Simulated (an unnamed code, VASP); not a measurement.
## NbB2 (NbB2 strained to the junction's net) in two plane-wave programs

Aim: how closely do two programs agree when they are given the same cell, functional and k mesh? The structure shown is the end of the unnamed-code relaxation below.

Calculated with the unnamed code; plane waves, with VASP 6.6.1 beside it; PBE.

### 1. Set-up

Symmetry: P6/mmm, No. 191, hexagonal system. Conventional cell: a = 3.157 Å, b = 3.157 Å, c = 3.290 Å, α = 90.00°, β = 90.00°, γ = 120.00°. Nearest to Nb lie 12 B at 2.46 Å. Nearest to B lie 3 B at 1.82 Å and 6 Nb at 2.46 Å. Farther neighbours are not listed.

### 2. The unnamed code: relaxation, PBE

The unnamed code runs on its default PAW (the set named soft_2) files.

This run makes the geometry at which the two programs are then compared.

Contents of input.yaml:

```yaml
crystal:
  lattice:
    - [3.157, 0.0, 0.0]
    - [-1.5785, 2.7340421997, 0.0]
    - [0.0, 0.0, 3.2848784566]
  atoms:
    - { symbol: Nb, position: [0.0, 0.0, 0.0] }
    - { symbol: B, position: [0.3333333333, 0.6666666667, 0.5] }
    - { symbol: B, position: [0.6666666667, 0.3333333333, 0.5] }
kpoints:
  mp_grid: { grid: [12, 12, 10] }
scf:
  occupations: { method: fermi_dirac, width: 0.1 }
  max_iter: 150
hamiltonian:
  xc: pbe
relax:
  f_tol: 0.01
  max_steps: 40
  cell: { fix: [a, b, angles] }
```

On the command line:

```console
> dft run input.yaml --threads 4 --pin off --max-ram 10240MiB --backend cpu --events-out ev --progress --plain --runs-dir out
```

Numbers of over 12 decimals in the logs are rounded to 6 here.

What it wrote:

```text
Engine: dft, aarch64-unknown-linux-gnu
Pseudopotentials: kind: paw
Pseudopotential: Nb, paw, valence charge 13, recommended cutoff 420 eV (normal), Nb.paw
Pseudopotential: B, paw, valence charge 3, recommended cutoff 420 eV (normal), B.paw
Functional definition: PBE
  parameter kappa = 0.804
  parameter beta = 0.066725
  exchange = pbe_x(kappa = kappa, mu = beta*pi^2/3)
  correlation = pbe_c(beta = beta)
Crystal: 3 atoms, lattice volume = 28.353 Å³
Basis set: ecut = 420 eV, 551 PW (Γ), exchange–correlation on 48×48×48 points (8 copies of the dense FFT grid, shifted against one another)
Bands: 14, of which v1, the nominal top of the filled ones, is band 10 counted from 1 (9 counted from 0)
Symmetry: 24 space group operations
Space group: P6/mmm (ITA 191), of the structure as read, at distance tolerance 3.0e-5 Å
k-points: 114 of 1440
Non-local potential: Nb, projectors of the file, l = 0: 3, l = 1: 2, l = 2: 2, l = 3: 1
Non-local potential: B, projectors of the file, l = 0: 2, l = 1: 2, l = 2: 1
PAW form: soft (Blöchl's): semilocal exchange-correlation on the pseudo side does not see the compensation charge
PAW one-centre angular grid: Nb, 590 points (default); XC on 64 Gauss nodes
PAW one-centre angular grid: B, 110 points (default); XC on 64 Gauss nodes
Initial density: superposition of atomic densities (neutral atoms: chi_scale 0, normalization atom), corrected by the library's trained network
Initial wavefunctions: pseudopotential atomic-orbital guess
Functional: x = pbe(κ = 0.804, μ = 0.219515), c = pbe(β = 0.066725)
SCF iter   1: F=—  HF=-4866.300836 eV  |F-HF|=—  |Δ(HF+E_count)|=         —  Δρ=1.60e-3  dr2=4.82e-4  ethr=1.77e-3  ⟨swp⟩=5.1  Hψ=8375  notcnv=0
preconditioner: auto → none  [metal: Δε(μ)=0.011 eV  Ē_g=9.180 eV  σ=0.100 eV  W_gap=0.03  n_scr=8 (ndim 8)  ℏωp=23.1 eV  f_vac=0.000  D(μ)=1.00/eV (n_scr^D=8)  sad-step TF]
SCF iter   2: F=—  HF=-4866.300616 eV  |F-HF|=—  |Δ(HF+E_count)|=   2.20e-4  Δρ=9.84e-4  dr2=2.35e-4  ethr=2.54e-6  ⟨swp⟩=1.9  Hψ=2853  notcnv=0
SCF iter   3: F=—  HF=-4866.300608 eV  |F-HF|=—  |Δ(HF+E_count)|=   7.73e-6  Δρ=3.11e-4  dr2=1.57e-5  ethr=1.24e-6  ⟨swp⟩=2.0  Hψ=2516  notcnv=0
SCF iter   4: F=—  HF=-4866.300604 eV  |F-HF|=—  |Δ(HF+E_count)|=   4.43e-6  Δρ=1.06e-4  dr2=1.53e-6  ethr=8.27e-8  ⟨swp⟩=2.2  Hψ=2566  notcnv=0
SCF iter   5: F=—  HF=-4866.300603 eV  |F-HF|=—  |Δ(HF+E_count)|=   4.46e-7  Δρ=3.48e-5  dr2=1.74e-7  ethr=8.05e-9  ⟨swp⟩=2.0  Hψ=2683  notcnv=0
SCF iter   6: F=-4866.300603 eV  HF=-4866.300603 eV  |F-HF|=7.32e-9  |Δ(HF+E_count)|=   7.55e-8  Δρ=9.30e-6  dr2=1.08e-8  ethr=5.26e-10  ⟨swp⟩=4.0  Hψ=4862  notcnv=0
SCF 1 converged in 6 iterations: F = -4866.300603 eV  dr2 = 1.08e-8
  greatest PAW one-centre occupation: 0.998 electrons in one spin orbital (limit 2), on the Nb atom at site 0 (counted from 0), in its partial waves of l = 0
relax step   1: F+E_penalty+E_count = -4866.30060301 eV  Δ(F+E_penalty+E_count) = +0.000e0 eV  max|allowed force component| = 2.899e-16 eV/Å  Δτ_max = 0.0000 Å  P = -5.356 GPa  Ω = 28.353 Å³  fix = [a, b, alpha, beta, gamma]  reactions: a -8.355, b -8.355 GPa  (6 SCF iters, dr2 threshold 1.00e-7 eV, accepted)
[...]
relax step   2: F+E_penalty+E_count = -4866.30059559 eV  Δ(F+E_penalty+E_count) = +7.429e-6 eV  max|allowed force component| = 2.899e-16 eV/Å  Δτ_max = 0.0000 Å  P = -5.889 GPa  Ω = 28.412 Å³  energy of the carried Pulay correction = -7.224e-5 eV  fix = [a, b, alpha, beta, gamma]  reactions: a -8.689, b -8.689 GPa  (6 SCF iters, dr2 threshold 3.00e-7 eV, accepted)
[...]
relax step   3: F+E_penalty+E_count = -4866.30063462 eV  Δ(F+E_penalty+E_count) = -3.903e-5 eV  max|allowed force component| = 2.776e-16 eV/Å  Δτ_max = 0.0000 Å  P = -5.724 GPa  Ω = 28.394 Å³  energy of the carried Pulay correction = -4.984e-5 eV  fix = [a, b, alpha, beta, gamma]  reactions: a -8.586, b -8.586 GPa  (6 SCF iters, dr2 threshold 2.08e-7 eV, accepted)
[...]
relax step   4: F+E_penalty+E_count = -4866.30068192 eV  Δ(F+E_penalty+E_count) = -4.731e-5 eV  max|allowed force component| = 2.591e-16 eV/Å  Δτ_max = 0.0000 Å  P = -5.722 GPa  Ω = 28.394 Å³  fix = [a, b, alpha, beta, gamma]  reactions: a -8.584, b -8.584 GPa  stress off target by 2.83e-3 GPa on what of the cell is left free  SCF on the basis re-selected at this cell (its energy is not comparable with the rows above)  (8 SCF iters)
basis re-selected at this cell: Δ(F+E_penalty+E_count) = -4.731e-5 eV, ΔP = +0.002 GPa vs the last step (what re-selecting the basis moved, of the pressure what is left beyond the Pulay correction that the steps carried, after the strain that the cell walked since its last selection, with what the two solves' SCF thresholds leave and, on support functions, any second-order correction that the steps lacked; it is no m [...]
SCF converged after 8 iterations
Free energy (F): -4866.300682 eV
Harris-Foulkes:  -4866.300682 eV  (|F-HF|=9.09e-13)
Internal energy: -4866.268067 eV  (E = F + TS)
E sigma→0 (E₀):  -4866.284375 eV
Entropy (-TS):   -0.032614 eV (-10.871 meV/atom)
Fermi energy:    17.996303 eV
--- Per-component energies (eV) ---
  E_band       = -27.493902
  E_kinetic    = 494.868252
  E_local      = -723.406545  (includes V_loc(G=0)·N_el)
  E_nonlocal   = 140.315010
  E_hartree    = 232.487646
  E_xc         = -241.803249
  E_vxc        = -292.019832  (∫ρ·V_xc dr)
  E_paw        = -3230.183216  (= ΣΔE_a)
  E_vpaw       = -112.226084  (= ΣTr[D̂ρ^β])
  E_aug_tail   = 0.000003  (compensation charges beyond the density's cutoff)
  E_ewald      = -1538.545969
  E_smearing   = -0.032614  (= −TS)
  E_closure    = -0.000000  (closes the sum)
  Σ components = -4866.300682   (vs F -4866.300682, Δ=0.00e0)
--- Forces (eV/Å), atoms counted from 1 ---
  atom   1  Nb    -0.00000000     0.00000000     0.00000000
  atom   2  B     -0.00000000    -0.00000000    -0.00000000
  atom   3  B      0.00000000     0.00000000     0.00000000
  max |Σ_I F_I| component: 7.40e-17 eV/Å
--- Stress (GPa, compression-positive) ---
       -8.584341       0.000000       0.000000
        0.000000      -8.584341      -0.000000
        0.000000      -0.000000       0.002831
  P = ⅓ Tr σ = -5.7220 GPa (-57.220 kbar)
--- Relaxed structure (3 steps of the walk, 3 accepted, 1 SCFs on fresh bases) ---
  F+E_penalty+E_count = -4866.30068192 eV   max|allowed force component| = 2.591e-16 eV/Å   (the final SCF, on the basis selected at the relaxed cell)
  cell:  # Å, volume = 28.3938 Å³
    - [3.157000, 0, 0.0]
    - [-1.578500, 2.734042, 0.0]
    - [0.0, 0.0, 3.289608]
  atoms:
    - { symbol: Nb, position: [0, 0, 0.0] }
    - { symbol: B, position: [0.333333, 0.666667, 0.5] }
    - { symbol: B, position: [0.666667, 0.333333, 0.5] }
```

Run time: 2.8 s. Hardware: 4 threads of Arm Neoverse V1, shared host; peak memory 0.35 GiB.

### 3. VASP: single point, PBE

The same cell, functional, mesh and smearing now go to VASP, with its own data sets.

Lines of VASP's logs that name or quote its potential files are left out.

Contents of INCAR:

```
SYSTEM = NbB2
PREC = Accurate
ENCUT = 500
EDIFF = 1E-06
NELM = 120
ISMEAR = -1
SIGMA = 0.1
LREAL = .FALSE.
ALGO = Normal
GGA = PE
NBANDS = 15
LASPH = .TRUE.
LORBIT = 11
LWAVE = .FALSE.
LCHARG = .FALSE.
ISIF = 2
GGA_COMPAT = .FALSE.
```

Contents of POSCAR:

```
NbB2
1.0
    3.1570000000      0.0000000000      0.0000000000
   -1.5785000000      2.7340421997      0.0000000000
    0.0000000000      0.0000000000      3.2896078633
Nb B
1 2
Direct
    0.0000000000      0.0000000000      0.0000000000
    0.3333333333      0.6666666667      0.5000000000
    0.6666666667      0.3333333333      0.5000000000
```

Contents of KPOINTS:

```
Automatic mesh
0
Gamma
12 12 10
0 0 0
```

Potentials, in the order of the species: Nb_sv and B (PBE family, release 64).

On the command line:

```console
> mpirun -np 1 vasp_std
```

What it wrote:

```text
[banner, memory and clock lines left out]
running    1 mpi-ranks, on    1 nodes
 distrk:  each k-point on    1 cores,    1 groups
 distr:  one band on    1 cores,    1 groups

 POSCAR found type information on POSCAR NbB
 POSCAR found :  2 types and       3 ions
 LDA part: xc-table for (Slater+PW92), standard interpolation
 POSCAR, INCAR and KPOINTS ok, starting setup
 FFT: planning ... GRIDC
 FFT: planning ... GRID_SOFT
 FFT: planning ... GRID
 WAVECAR not read
 entering main loop
       N       E                     dE             d eps       ncg     rms          rms(c)
DAV:   1     0.135066282804E+03    0.13507E+03   -0.97558E+03  3420   0.121E+03
DAV:   2    -0.227675359275E+02   -0.15783E+03   -0.15343E+03  4218   0.406E+02
DAV:   3    -0.287892754114E+02   -0.60217E+01   -0.59146E+01  5469   0.675E+01
DAV:   4    -0.290133820611E+02   -0.22411E+00   -0.22389E+00  4483   0.125E+01
DAV:   5    -0.290212551412E+02   -0.78731E-02   -0.78716E-02  5589   0.200E+00    0.114E+01
DAV:   6    -0.257949531380E+02    0.32263E+01   -0.13460E+01  5573   0.276E+01    0.268E+00
DAV:   7    -0.258203216569E+02   -0.25369E-01   -0.47115E-01  4136   0.621E+00    0.182E+00
DAV:   8    -0.258214398373E+02   -0.11182E-02   -0.61270E-02  6290   0.213E+00    0.265E-01
DAV:   9    -0.258208155390E+02    0.62430E-03   -0.59263E-03  5286   0.722E-01    0.127E-01
DAV:  10    -0.258207328208E+02    0.82718E-04   -0.51213E-04  4522   0.223E-01    0.351E-02
DAV:  11    -0.258207345679E+02   -0.17471E-05   -0.38105E-05  5051   0.619E-02    0.136E-02
DAV:  12    -0.258207342893E+02    0.27858E-06   -0.37175E-06  4041   0.158E-02
   1 F= -.25820734E+02 E0= -.25804436E+02  d E =-.325963E-01
```

Parts of OUTCAR (step 3):

```text
ion  position               nearest neighbor table
   1  0.000  0.000  0.000-   2 2.46   3 2.46   2 2.46   3 2.46   2 2.46   2 2.46   3 2.46   3 2.46
                             3 2.46   3 2.46   2 2.46   2 2.46
   2  0.333  0.667  0.500-   3 1.82   3 1.82   3 1.82   1 2.46   1 2.46   1 2.46   1 2.46   1 2.46
                             1 2.46
   3  0.667  0.333  0.500-   2 1.82   2 1.82   2 1.82   1 2.46   1 2.46   1 2.46   1 2.46   1 2.46
                             1 2.46

  LATTYP: Found a hexagonal cell.
 ALAT       =     3.1570000000
 C/A-ratio  =     1.0420043913

 Subroutine GETGRP returns: Found 24 space group operations
 (whereof 24 operations were pure point group operations)

The static configuration has the point symmetry D_6h.

 Found    114 irreducible k-points:

   k-points           NKPTS =    114   k-points in BZ     NKDIM =    114   number of bands    NBANDS=     15

   dimension x,y,z NGX =    24 NGY =   24 NGZ =   24
   dimension x,y,z NGXF=    48 NGYF=   48 NGZF=   48

   ENCUT  =  500.0 eV  36.75 Ry    6.06 a.u.   5.76  5.76  6.00*2*pi/ulx,y,z

   NELECT =      19.0000    total number of electrons

 k-points in reciprocal lattice and weights: Automatic mesh
   0.00000000  0.00000000  0.00000000       0.001
   0.08333333 -0.00000000  0.00000000       0.004
   0.16666667 -0.00000000  0.00000000       0.004
   0.25000000 -0.00000000  0.00000000       0.004
   0.33333333  0.00000000  0.00000000       0.004
   0.41666667 -0.00000000  0.00000000       0.004
   0.50000000 -0.00000000  0.00000000       0.002
   0.08333333  0.08333333  0.00000000       0.004
   0.16666667  0.08333333  0.00000000       0.008
[...]
0.33333333  0.25000000  0.50000000       0.008
   0.33333333  0.33333333  0.50000000       0.001

 average (electrostatic) potential at core
       1 -77.3177       2 -21.3600       3 -21.3600

 E-fermi :  12.2133

 k-point     1 :       0.0000    0.0000    0.0000
  band No.  band energies     occupation
    ...
      5      -1.9014      2.00000
      6       7.8139      2.00000
      7       7.8139      2.00000
      8       8.1017      2.00000
      9       9.3059      2.00000
     10      13.3865      0.00002
     11      13.3865      0.00002
     12      15.4158      0.00000
     13      15.4158      0.00000
     14      15.9962      0.00000
    ...

 k-point     2 :       0.0833   -0.0000    0.0000
  band No.  band energies     occupation
    ...
      5      -1.7633      2.00000
      6       7.4599      2.00000
      7       7.8546      2.00000
      8       8.1940      2.00000
      9       9.0718      2.00000
     10      13.3227      0.00003
     11      13.7338      0.00000
     12      14.5143      0.00000
     13      14.7055      0.00000
     14      16.5190      0.00000
    ...

 k-point     3 :       0.1667   -0.0000    0.0000
  band No.  band energies     occupation
    ...
      5      -1.3624      2.00000
      6       6.5970      2.00000
      7       7.9442      2.00000
      8       8.3942      2.00000
      9       8.5696      2.00000
     10      13.1548      0.00016
     11      13.5246      0.00000
     12      14.0824      0.00000
     13      14.4581      0.00000
     14      17.5489      0.00000
    ...

  Total       -1.5729992     -1.5729992     -0.0753742      0.0000000     -0.0000000      0.0000000
  in kB      -88.7595656    -88.7595656     -4.2531351      0.0000000     -0.0000000      0.0000000
  external PRESSURE =     -60.5907555 kB  Pullay stress =       0.0000000 kB

  energy-cutoff  :      500.00
  volume of cell :       28.39
      direct lattice vectors                 reciprocal lattice vectors
     3.157000000  0.000000000  0.000000000     0.316756414  0.182879401  0.000000000
    -1.578500000  2.734042200  0.000000000     0.000000000  0.365758802  0.000000000
     0.000000000  0.000000000  3.289607863     0.000000000  0.000000000  0.303987600

 POSITION                                       TOTAL-FORCE (eV/Angst)
 -----------------------------------------------------------------------------------
      0.00000      0.00000      0.00000        -0.000000     -0.000000      0.000000
     -0.00000      1.82269      1.64480        -0.000000      0.000000     -0.000000
      1.57850      0.91135      1.64480         0.000000     -0.000000      0.000000
 -----------------------------------------------------------------------------------
    total drift:                               -0.000000      0.000000      0.000000

  FREE ENERGIE OF THE ION-ELECTRON SYSTEM (eV)
  ---------------------------------------------------
  free  energy   TOTEN  =       -25.8207342893 eV

  energy  without entropy=      -25.7881380178  energy(sigma->0) =      -25.80443615

 total charge
# of ion       s       p       d       tot
------------------------------------------
    1        2.145   6.048   2.533  10.725
    2        0.655   1.259   0.000   1.914
    3        0.655   1.259   0.000   1.914
--------------------------------------------------
tot          3.456   8.565   2.533  14.554

[... 3 further parts left out ...]
```

The run ends at a pressure of -6.06 GPa.

### 4. Differences

Known differences besides the potentials themselves: the cutoff is 420 eV in the unnamed code and 500 eV in VASP; the unnamed code's pressure holds a Pulay correction, VASP's none. Total energies have different zeros and are not compared.

The two programs side by side:

| quantity | unnamed code | VASP | difference |
| --- | --- | --- | --- |
| pressure (GPa) | -5.72 | -6.06 | +0.34 |

### 5. Outcome

```
difference in pressure (single point, PBE) : 0.34 GPa
```

In words: The difference in pressure is 0.34 GPa (single point, PBE), within the 1 GPa picked in this series as the mark of a large difference. Such differences can come from data sets, numerical settings and the points named under the comparisons, not from the functional's error against experiment.

[Lines on the potential files, build, host, timing and source positions are cut from VASP's logs without a mark.]

[Logs are printed without paths, hosts, clocks, repeated set-up lines and the standing remarks that a program may print on its own settings, such as how far it seeks lower states.]

[Hosts, paths, dates, database ids (printed as entryN), source tags and the programs' standing remarks are cut or masked in the printed files.]

[VASP runs that did not converge can be left out without a line of their own.]
